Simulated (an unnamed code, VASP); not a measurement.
**Cross-check of H89C3S3O52F9 between VASP and the unnamed code**

One calculation is typed for both programs; each brings its own data sets. How far apart do they land? The cell is taken from a series of runs on this material, whose earlier steps may have relaxed, scaled, displaced or heated it; both programs get it as it stands.

Program: the unnamed code. Level of theory: plane waves, with VASP 6.6.1 beside it; PBE with D3(BJ). Results are calculated unless marked as measured.

### 1. Starting point

The cell holds 156 atoms: 52 O, 3 S, 3 C, 9 F and 89 H. Its edges and angles: a = 11.825 Å, b = 11.825 Å, c = 11.825 Å, α = 90.0°, β = 90.0°, γ = 90.0°. The cell carries charge +1.

### 2. The unnamed code: single point, PBE with D3(BJ)

The unnamed code runs on its default PAW (the set named soft_2) files.

A single point takes one fixed geometry, so differences don't come from the geometry; what else differs is listed under the comparison.

input.yaml

```yaml
crystal:
  lattice:
    - [11.82524, 0.0, 0.0]
    - [0.0, 11.82524, 0.0]
    - [0.0, 0.0, 11.82524]
  atoms:
    - { symbol: O, position: [0.79118, 0.29855, 0.51436] }
    - { symbol: S, position: [0.81746, 0.20333, 0.59088] }
    - { symbol: O, position: [0.81316, 0.23632, 0.71163] }
    - { symbol: O, position: [0.91584, 0.13697, 0.55921] }
    - { symbol: C, position: [0.69217, 0.10751, 0.57428] }
    - { symbol: F, position: [0.59815, 0.15948, 0.61112] }
    - { symbol: F, position: [0.70905, 0.01296, 0.6369] }
    - { symbol: F, position: [0.67869, 0.07779, 0.4665] }
    - { symbol: O, position: [0.28733, 0.53838, 0.52002] }
    - { symbol: S, position: [0.23392, 0.43778, 0.5695] }
    - { symbol: O, position: [0.11019, 0.4354, 0.5628] }
    - { symbol: O, position: [0.2789, 0.40973, 0.68322] }
    - { symbol: C, position: [0.27975, 0.31509, 0.4796] }
    - { symbol: F, position: [0.23397, 0.2197, 0.52026] }
    - { symbol: F, position: [0.39284, 0.30567, 0.48134] }
    - { symbol: F, position: [0.24497, 0.33124, 0.3729] }
    - { symbol: O, position: [0.49869, 0.73873, 0.27314] }
    - { symbol: S, position: [0.42003, 0.80991, 0.20805] }
    - { symbol: O, position: [0.30708, 0.82163, 0.25664] }
    - { symbol: O, position: [0.41961, 0.78415, 0.08563] }
    - { symbol: C, position: [0.48325, 0.95609, 0.21463] }
    - { symbol: F, position: [0.46868, 0.00073, 0.31805] }
    - { symbol: F, position: [0.43289, 0.02316, 0.1381] }
    - { symbol: F, position: [0.59463, 0.95131, 0.19178] }
    - { symbol: O, position: [0.13134, 0.66502, 0.38854] }
    - { symbol: H, position: [0.18332, 0.62927, 0.44241] }
    - { symbol: H, position: [0.00853, 0.6582, 0.41132] }
    - { symbol: H, position: [0.1563, 0.63651, 0.31229] }
    - { symbol: O, position: [0.97415, 0.12587, 0.24767] }
    - { symbol: H, position: [0.96386, 0.04146, 0.22668] }
[... 120 atom lines left out ...]
    - { symbol: O, position: [0.76233, 0.12273, 0.03349] }
    - { symbol: H, position: [0.83328, 0.12611, 0.9903] }
    - { symbol: H, position: [0.71017, 0.0816, 0.98106] }
    - { symbol: O, position: [0.78647, 0.59965, 0.27415] }
    - { symbol: H, position: [0.81287, 0.61623, 0.19665] }
    - { symbol: H, position: [0.75694, 0.52117, 0.26761] }
total_charge: 1
kpoints:
  mp_grid: { grid: [1, 1, 1] }
hamiltonian:
  xc: pbe
  dispersion: d3bj
scf:
  occupations: { method: fermi_dirac, width: 0.01 }
  lower_state_search: "off"
output:
  forces: true
  stress: true
  populations: true
  dos:
    method: { smearing: { sigma: 0.15 } }
    de: 0.1
    projected: { site_lists: { C: [C], F: [F], H: [H], O: [O], S: [S] } }
  eigenvalues: true
  write_density: true
  write_potential: true
  volumetric_format: npy
magnetization:
  spin_polarized: true
  initial_magnetization: 1
```

On the command line:

```bash
dft run input.yaml --threads 4 --pin off --max-ram 8192MiB --backend cpu --events-out ev --progress --plain --runs-dir out
```

Numbers of over 12 decimals in the logs are rounded to 6 here.

Output:

```text
Engine: dft, x86_64-unknown-linux-gnu
Pseudopotentials: kind: paw
Pseudopotential: O, paw, valence charge 6, recommended cutoff 420 eV (normal), O.paw
Pseudopotential: S, paw, valence charge 6, recommended cutoff 420 eV (normal), S.paw
Pseudopotential: C, paw, valence charge 4, recommended cutoff 420 eV (normal), C.paw
Pseudopotential: F, paw, valence charge 7, recommended cutoff 420 eV (normal), F.paw
Pseudopotential: H, paw, valence charge 1, recommended cutoff 420 eV (normal), H.paw
Functional definition: PBE
  parameter kappa = 0.804
  parameter beta = 0.066725
  exchange = pbe_x(kappa = kappa, mu = beta*pi^2/3)
  correlation = pbe_c(beta = beta)
Crystal: 156 atoms, lattice volume = 1653.598 Å³
Basis set: ecut = 420 eV, 32423 PW (Γ), exchange–correlation on 160×160×160 points (8 copies of the dense FFT grid, shifted against one another)
Bands: 403, of which v1, the nominal top of the filled ones, is band 247 counted from 1 (246 counted from 0)
Symmetry: 1 space group operations
Space group: P1 (ITA 1), of the structure as read, at distance tolerance 1.2e-4 Å
Magnetic group: BNS 1.1 (UNI 1), of the structure as read, at distance tolerance 1.2e-4 Å
k-points: 1
Non-local potential: O, projectors of the file, l = 0: 2, l = 1: 2, l = 2: 1
Non-local potential: S, projectors of the file, l = 0: 2, l = 1: 2, l = 2: 2
Non-local potential: C, projectors of the file, l = 0: 2, l = 1: 2, l = 2: 1
Non-local potential: F, projectors of the file, l = 0: 2, l = 1: 2, l = 2: 1
Non-local potential: H, projectors of the file, l = 0: 2, l = 1: 1
PAW form: soft (Blöchl's): semilocal exchange-correlation on the pseudo side does not see the compensation charge
PAW one-centre angular grid: O, 110 points (default); XC on 64 Gauss nodes
PAW one-centre angular grid: S, 110 points (default); XC on 64 Gauss nodes
PAW one-centre angular grid: C, 110 points (default); XC on 64 Gauss nodes
PAW one-centre angular grid: F, 110 points (default); XC on 64 Gauss nodes
PAW one-centre angular grid: H, 110 points (default); XC on 64 Gauss nodes
Starting moments: Σ|m| = 1 μB on 156 of 156 sites
Initial wavefunctions: pseudopotential atomic-orbital guess
Functional: x = pbe(κ = 0.804, μ = 0.219515), c = pbe(β = 0.066725)
SCF iter   1: F=—  HF=-41735.698101 eV  |F-HF|=—  |Δ(HF+E_count)|=         —  Δρ=6.18e-2 (↑6.12e-2 ↓6.18e-2)  dr2=2.19e2  dr2_m=1.74e-1  M=1.000 μB ∫|m|=1.047 μB  β_m=1.00  ethr=3.10e-3  ⟨swp⟩=6.0  Hψ=3744  notcnv=0  defer=29
preconditioner: auto → Resta (q_TF=auto, 2.230 Å⁻¹)  ε∞=2.1  [insulator: Δε(μ)=0.042 eV  Ē_g=19.497 eV  σ=0.010 eV  W_gap=0.78  n_scr=304 (ndim 8)  ℏωp=20.2 eV  f_vac=0.203  D(μ)=20.73/eV (n_scr^D=92)  ε∞_Penn≈2.1]
spin=Collinear: Resta preconditioning applied to the charge; magnetization (m = ρ↑ − ρ↓) channel mixes plain (no charge-response kernel on spin).
SCF iter   2: F=—  HF=-41681.287252 eV  |F-HF|=—  |Δ(HF+E_count)|=         —  Δρ=2.86e-2 (↑2.78e-2 ↓2.86e-2)  dr2=4.30e1  dr2_m=1.61e-1  M=0.169 μB ∫|m|=0.287 μB  β_m=0.30  ethr=3.10e-3  ⟨swp⟩=3.0  Hψ=1428  notcnv=0  defer=299
Mixer restart at iter 2: flushing history
preconditioner: auto → none  [metal: Δε(μ)=0.007 eV  Ē_g=18.368 eV  σ=0.010 eV  W_gap=0.17  n_scr=304 (ndim 8)  ℏωp=19.9 eV  f_vac=0.217  D(μ)=48.58/eV (n_scr^D=340)]
SCF iter   3: F=—  HF=-41674.011072 eV  |F-HF|=—  |Δ(HF+E_count)|=    7.28e0  Δρ=1.94e-2 (↑1.88e-2 ↓1.94e-2)  dr2=1.50e1  dr2_m=7.95e-2  M=0.045 μB ∫|m|=0.144 μB  β_m=0.30  ethr=3.10e-3  ⟨swp⟩=4.0  Hψ=1420  notcnv=0  defer=298
SCF iter   4: F=—  HF=-41672.675298 eV  |F-HF|=—  |Δ(HF+E_count)|=    1.34e0  Δρ=1.51e-2 (↑1.46e-2 ↓1.51e-2)  dr2=1.07e1  dr2_m=4.16e-2  M=0.035 μB ∫|m|=0.111 μB  β_m=0.30  ethr=3.05e-3  ⟨swp⟩=2.5  Hψ=1291  notcnv=0  defer=298
SCF iter   5: F=—  HF=-41672.528769 eV  |F-HF|=—  |Δ(HF+E_count)|=   1.47e-1  Δρ=1.30e-2 (↑9.69e-3 ↓1.30e-2)  dr2=7.35e0  dr2_m=1.72e-1  M=0.642 μB ∫|m|=0.708 μB  β_m=0.30  ethr=2.18e-3  ⟨swp⟩=2.5  Hψ=1330  notcnv=0  defer=298
SCF iter   6: F=—  HF=-41671.908731 eV  |F-HF|=—  |Δ(HF+E_count)|=   6.20e-1  Δρ=8.99e-3 (↑5.96e-3 ↓8.99e-3)  dr2=4.23e0  dr2_m=8.75e-2  M=0.457 μB ∫|m|=0.563 μB  β_m=0.30  ethr=1.49e-3  ⟨swp⟩=3.0  Hψ=1070  notcnv=0  defer=298
SCF iter   7: F=—  HF=-41671.948357 eV  |F-HF|=—  |Δ(HF+E_count)|=   3.96e-2  Δρ=1.00e-2 (↑5.26e-3 ↓1.00e-2)  dr2=4.69e0  dr2_m=1.23e-1  M=0.419 μB ∫|m|=0.520 μB  β_m=0.30  ethr=8.58e-4  ⟨swp⟩=4.0  Hψ=1494  notcnv=0  defer=298
SCF iter   8: F=—  HF=-41671.928606 eV  |F-HF|=—  |Δ(HF+E_count)|=   1.98e-2  Δρ=1.07e-2 (↑2.77e-3 ↓1.07e-2)  dr2=4.52e0  dr2_m=3.53e-1  M=0.978 μB ∫|m|=1.046 μB  β_m=0.30  ethr=8.58e-4  ⟨swp⟩=3.0  Hψ=858  notcnv=0  defer=298
SCF iter   9: F=—  HF=-41671.585681 eV  |F-HF|=—  |Δ(HF+E_count)|=   3.43e-1  Δρ=1.05e-2 (↑2.85e-3 ↓1.05e-2)  dr2=4.27e0  dr2_m=2.78e-1  M=0.619 μB ∫|m|=0.722 μB  β_m=0.30  ethr=8.58e-4  ⟨swp⟩=2.0  Hψ=940  notcnv=0  defer=298
[...]
--- Löwdin populations: 156 sites ---
  site symbol       q [e]    m [muB]
     0      O      6.7183     0.0633
     1      S      3.7210    -0.0094
     2      O      6.7284     0.0568
     3      O      6.6861     0.0814
     4      C      3.3301    -0.0011
     5      F      7.2069    -0.0001
     6      F      7.2140    -0.0001
     7      F      7.1872    -0.0001
     8      O      6.7304     0.0001
     9      S      3.7458    -0.0001
    10      O      6.7278     0.0008
    11      O      6.7439     0.0008
    12      C      3.3078     0.0000
    13      F      7.2017     0.0000
    14      F      7.2063     0.0000
    15      F      7.2040     0.0001
    16      O      6.7294     0.0398
    17      S      3.7317    -0.0059
    18      O      6.6914     0.0538
    19      O      6.7342     0.0342
    20      C      3.3201    -0.0004
    21      F      7.2074     0.0000
    22      F      7.2081     0.0000
    23      F      7.2099     0.0001
[...]
148      H      0.6190    -0.0000
   149      H      0.6145    -0.0000
   150      O      6.6744     0.0001
   151      H      0.6165    -0.0000
   152      H      0.6177    -0.0000
   153      O      6.6758     0.0076
   154      H      0.6172    -0.0001
   155      H      0.6154    -0.0001
  spilling = 0.012000 (of n_electrons = 493.000000)
```

Wall time 95 s (4 threads of Intel Xeon Platinum 8488C (Sapphire Rapids), shared host); peak memory 3.7 GiB.

The column dr2 measures how far the density is from self-consistency, as an energy; F and HF (Harris–Foulkes) agree once it is small.

### 3. VASP: single point, PBE with D3(BJ)

The same cell, functional, mesh and smearing now go to VASP, with its own data sets.

Lines of VASP's logs that name or quote its potential files are left out.

INCAR

```
SYSTEM = H89C3S3O52F9
PREC = Accurate
ENCUT = 600
EDIFF = 1E-06
NELM = 200
ISMEAR = -1
SIGMA = 0.01
LREAL = Auto
ALGO = Normal
GGA = PE
IVDW = 12
NELECT = 493
NBANDS = 355
ISPIN = 2
MAGMOM = 0.04 0.04 0.05 0 0 0 0.03 0.04 0.02 0.03 0 0 0.05 0 0 0 0.07 0 0 0 0.01 0 0 0 0 0 0.02 0 0 0 0.01 0 0 0 0 0 0 0 0.03 0 0 0 0 0 0 0 0 0 0.01 0 0 0 -0 -0 -0 -0 0 -0 -0 -0 -0 0 0 0 -0 -0 0 -0 -0 -0 -0 -0 -0 0 -0 -0 -0 -0 -0 -0 0 -0 0 0 -0 -0 -0 -0 -0 -0 -0 -0 -0 -0 0 -0 -0 -0 -0 -0 0 0 -0 -0 -0 -0 -0 0 -0 0 -0 0 -0 -0 -0 -0 -0 0 -0 -0 -0 -0 -0 -0 -0 0 -0 -0 -0 -0 0 -0 0 0 -0 -0 0 0 -0 0 0 -0 -0 0 -0 -0 -0 -0 -0 -0 -0 -0 -0 0 -0 -0
LORBIT = 11
LWAVE = .FALSE.
LCHARG = .FALSE.
ISIF = 2
LASPH = .TRUE.
GGA_COMPAT = .FALSE.
```

POSCAR

```
H89C3S3O52F9
1.0
   11.8252400000      0.0000000000      0.0000000000
    0.0000000000     11.8252400000      0.0000000000
    0.0000000000      0.0000000000     11.8252400000
O S C F H
52 3 3 9 89
Direct
    0.7911800000      0.2985500000      0.5143600000
    0.8131600000      0.2363200000      0.7116300000
    0.9158400000      0.1369700000      0.5592100000
    0.2873300000      0.5383800000      0.5200200000
    0.1101900000      0.4354000000      0.5628000000
    0.2789000000      0.4097300000      0.6832200000
    0.4986900000      0.7387300000      0.2731400000
    0.3070800000      0.8216300000      0.2566400000
    0.4196100000      0.7841500000      0.0856300000
    0.1313400000      0.6650200000      0.3885400000
    0.9741500000      0.1258700000      0.2476700000
    0.7038400000      0.6637100000      0.5927400000
    0.1110200000      0.8047500000      0.1235200000
    0.2798200000      0.2181700000      0.8234900000
    0.4587900000      0.9048400000      0.5594800000
    0.7709300000      0.1755000000      0.2601600000
    0.1794100000      0.5729100000      0.1947200000
    0.8636200000      0.9213900000      0.8436000000
    0.0188200000      0.7776200000      0.7501200000
    0.6377200000      0.8171000000      0.4531300000
    0.5162900000      0.4015500000      0.7271000000
    0.3607900000      0.4459000000      0.1498700000
    0.6857100000      0.3915900000      0.2444300000
    0.8689400000      0.8726000000      0.4268100000
    0.6016600000      0.8255200000      0.9434900000
    0.5053800000      0.2246900000      0.8673800000
    0.0614800000      0.9165900000      0.5803500000
    0.6233800000      0.4664800000      0.5266600000
    0.6257300000      0.0379000000      0.8750700000
    0.3762300000      0.7120600000      0.6648000000
[... 120 atom lines left out ...]
    0.2402300000      0.2939600000      0.9358900000
    0.1722700000      0.4039800000      0.9736700000
    0.8332800000      0.1261100000      0.9903000000
    0.7101700000      0.0816000000      0.9810600000
    0.8128700000      0.6162300000      0.1966500000
    0.7569400000      0.5211700000      0.2676100000
```

KPOINTS

```
Automatic mesh
0
Gamma
1 1 1
0 0 0
```

Potentials, in the order of the species: O, S, C, F and H (PBE family, release 64).

On the command line:

```bash
export OMP_NUM_THREADS=4
mpirun -np 1 vasp_gam
```

Output:

```text
[banner, memory and clock lines left out]
running    1 mpi-ranks, on    1 nodes
[...]
Offloading initialized ...    1 GPUs detected
[...]
LDA part: xc-table for (Slater+PW92), standard interpolation
 POSCAR, INCAR and KPOINTS ok, starting setup
[...]
entering main loop
       N       E                     dE             d eps       ncg     rms          rms(c)
DAV:   1     0.456443824237E+04    0.45644E+04   -0.30052E+05  1476   0.147E+03
DAV:   2    -0.389905383965E+03   -0.49543E+04   -0.47486E+04  1762   0.347E+02
DAV:   3    -0.842789562141E+03   -0.45288E+03   -0.44964E+03  1752   0.109E+02
DAV:   4    -0.850869915727E+03   -0.80804E+01   -0.80511E+01  1760   0.159E+01
DAV:   5    -0.851035097006E+03   -0.16518E+00   -0.16502E+00  1784   0.212E+00BRMIX: very serious problems
 the old and the new charge density differ
 old charge density:   494.00000 new  493.00000
    0.828E+01
DAV:   6    -0.780920645973E+03    0.70114E+02   -0.24584E+02  1720   0.273E+01    0.415E+01
DAV:   7    -0.781248030951E+03   -0.32738E+00   -0.37294E+01  1824   0.918E+00    0.190E+01
DAV:   8    -0.780916755018E+03    0.33128E+00   -0.24733E+01  2080   0.657E+00    0.114E+01
DAV:   9    -0.780498062001E+03    0.41869E+00   -0.88773E+00  2000   0.410E+00    0.722E+00
[...]
DAV:  36    -0.779962117141E+03    0.38321E-05   -0.29618E-05  1256   0.680E-03    0.114E-02
DAV:  37    -0.779962118302E+03   -0.11610E-05   -0.18363E-06  1056   0.272E-03    0.529E-03
DAV:  38    -0.779962118338E+03   -0.35900E-07   -0.26325E-07  1080   0.954E-04
   1 F= -.78615203E+03 E0= -.78614481E+03  d E =-.144528E-01  mag=     0.2907
```

Parts of OUTCAR (step 3):

```text
 magnetization (x)
# of ion       s       p       d       tot
------------------------------------------
    1       -0.001  -0.050   0.000  -0.051
    2       -0.000  -0.043   0.000  -0.044
    3       -0.001  -0.062   0.000  -0.062
    4       -0.000  -0.000   0.000  -0.000
    5       -0.000  -0.000   0.000  -0.000
    6       -0.000  -0.000   0.000  -0.000
[...]
154       -0.000  -0.000   0.000  -0.000
  155       -0.000   0.000   0.000  -0.000
  156       -0.000   0.000   0.000  -0.000
--------------------------------------------------
tot         -0.005   0.241   0.000   0.236
```

The run ends at a pressure of -0.48 GPa, with forces up to 0.43 eV/Å.

### 4. Differences

Known differences besides the potentials themselves: VASP starts from the moments at which the unnamed code ended; the cutoff is 420 eV in the unnamed code and 600 eV in VASP (PREC = Accurate, projectors in real space); site moments are counted in spheres of each program's own size. Total energies have different zeros and are not compared.

Both answers:

| quantity | unnamed code | VASP | difference |
| --- | --- | --- | --- |
| total moment (μB) | 1.00 | 0.29 | +0.71 |
| moment on O17 (μB) | 0.07 | 0.15 | -0.08 |
| moment on O13 (μB) | 0.05 | 0.12 | -0.07 |
| moment on O10 (μB) | 0.03 | 0.07 | -0.04 |
| moment on O39 (μB) | 0.03 | -0.06 | +0.09 |
| moment on O3 (μB) | 0.05 | -0.06 | +0.11 |
| moment on O1 (μB) | 0.04 | -0.05 | +0.09 |

Forces on 7 of the 156 atoms, those with the largest forces and the largest differences (eV/Å; atoms numbered as in POSCAR):

```csv
atom,"unnamed code x, y, z","VASP x, y, z"
C56,"-0.003, -0.005, 0.007","0.321, 0.221, 0.070"
F59,"0.004, -0.004, 0.000","-0.339, 0.194, 0.140"
F61,"-0.004, 0.005, 0.001","-0.050, -0.107, -0.417"
F62,"0.000, 0.000, -0.003","-0.171, -0.342, 0.156"
F63,"0.003, -0.003, -0.002","0.412, -0.027, 0.011"
F64,"0.003, 0.000, 0.000","-0.128, 0.069, -0.386"
F66,"0.002, -0.013, 0.019","-0.187, 0.225, -0.262"
```

The forces differ by 87 meV/Å r.m.s., where the r.m.s. force is 0.007 eV/Å in the unnamed code and 0.086 eV/Å in VASP: the atoms lie near their places of rest in the unnamed code, so a percentage would say little (all taken over all components). The cell carries a charge of +1 e against a uniform background, so its pressure also hangs on how the neutralising background is counted, and in a defect's cell a gap may be the spacing between its levels.

### 5. Outcome

| Quantity | Value |
| --- | --- |
| r.m.s. force difference (single point, PBE with D3(BJ)) | 87 meV/Å |

**Reading.** The r.m.s. force difference is 87 meV/Å (single point, PBE with D3(BJ)), beyond the 12 meV/Å picked in this series as the mark of a large difference. What causes the difference of the single point, PBE with D3(BJ) pair stays open here. Such differences can come from data sets, numerical settings and the points named under the comparisons, not from the functional's error against experiment.

[Lines on the potential files, build, host, timing and source positions are cut from VASP's logs without a mark.]

[Logs are printed without paths, hosts, clocks, repeated set-up lines and the standing remarks that a program may print on its own settings, such as how far it seeks lower states.]

[Hosts, paths, dates, database ids (printed as entryN), source tags and the programs' standing remarks are cut or masked in the printed files.]

[VASP runs that did not converge can be left out without a line of their own.]
